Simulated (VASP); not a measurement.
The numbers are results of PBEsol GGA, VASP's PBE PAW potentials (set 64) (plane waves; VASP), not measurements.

VASP input:

### POSCAR
```
RuSi
1.0
  4.4807284455   0.0000000000   0.0000000000
  0.0000000000   4.4807284455   0.0000000000
  0.0000000000   0.0000000000   4.4807284455
Si Ru
4 4
Cart
  0.7065497511   1.5338144716   2.9469139739
  2.9469139739   0.7065497511   1.5338144716
  3.7741786944   3.7741786944   3.7741786944
  1.5338144716   2.9469139739   0.7065497511
  3.8529289051   2.8681637631   1.6125646824
  1.6125646824   3.8529289051   2.8681637631
  0.6277995404   0.6277995404   0.6277995404
  2.8681637631   1.6125646824   3.8529289051
```

File KPOINTS:
```
Automatic mesh
0
Gamma
5 5 5
0 0 0
```

**INCAR**
```
SYSTEM = RuSi
PREC = Accurate
ENCUT = 500
EDIFF = 1E-6
NELM = 100
ALGO = Normal
LREAL = .FALSE.
LASPH = .TRUE.
ISMEAR = 0
SIGMA = 0.05
GGA = PS
LMAXMIX = 4
LWAVE = .FALSE.
LCHARG = .FALSE.
IBRION = 2
ISIF = 3
NSW = 40
EDIFFG = -0.02
PSTRESS = 450
```

POTCAR, in this order: Si Ru_pv (PBE.64 set). Program: vasp_std.

Problem. Predict the energy per atom (σ→0), without the pressure–volume term.

Solution. 
```
Item                            Value
---------------------  --------------
energy per atom (σ→0)  -8.458 eV/atom
```

**OSZICAR**
```
...
DAV:   8    -0.676633341265E+02    0.10417E+00   -0.30700E-01  1084   0.314E+00    0.723E-01
DAV:   9    -0.676617005257E+02    0.16336E-02   -0.11943E-02  1142   0.565E-01    0.481E-01
DAV:  10    -0.676612177834E+02    0.48274E-03   -0.24841E-03  1084   0.316E-01    0.131E-01
DAV:  11    -0.676611876729E+02    0.30111E-04   -0.23048E-04  1105   0.959E-02    0.610E-02
DAV:  12    -0.676611904960E+02   -0.28231E-05   -0.89213E-06  1068   0.183E-02    0.132E-02
DAV:  13    -0.676611878501E+02    0.26459E-05   -0.20078E-06   593   0.970E-03    0.435E-03
DAV:  14    -0.676611877821E+02    0.68061E-07   -0.29137E-07   572   0.319E-03
   1 F= -.42394530E+02 E0= -.42394523E+02  d E =-.423945E+02
```

The compound is RuSi in the B20 structure. It was relaxed first under an external pressure of 45 GPa. F and E0 in the last line of OSZICAR include the pressure–volume term, so they are enthalpies; the energies in the DAV lines don't include it.
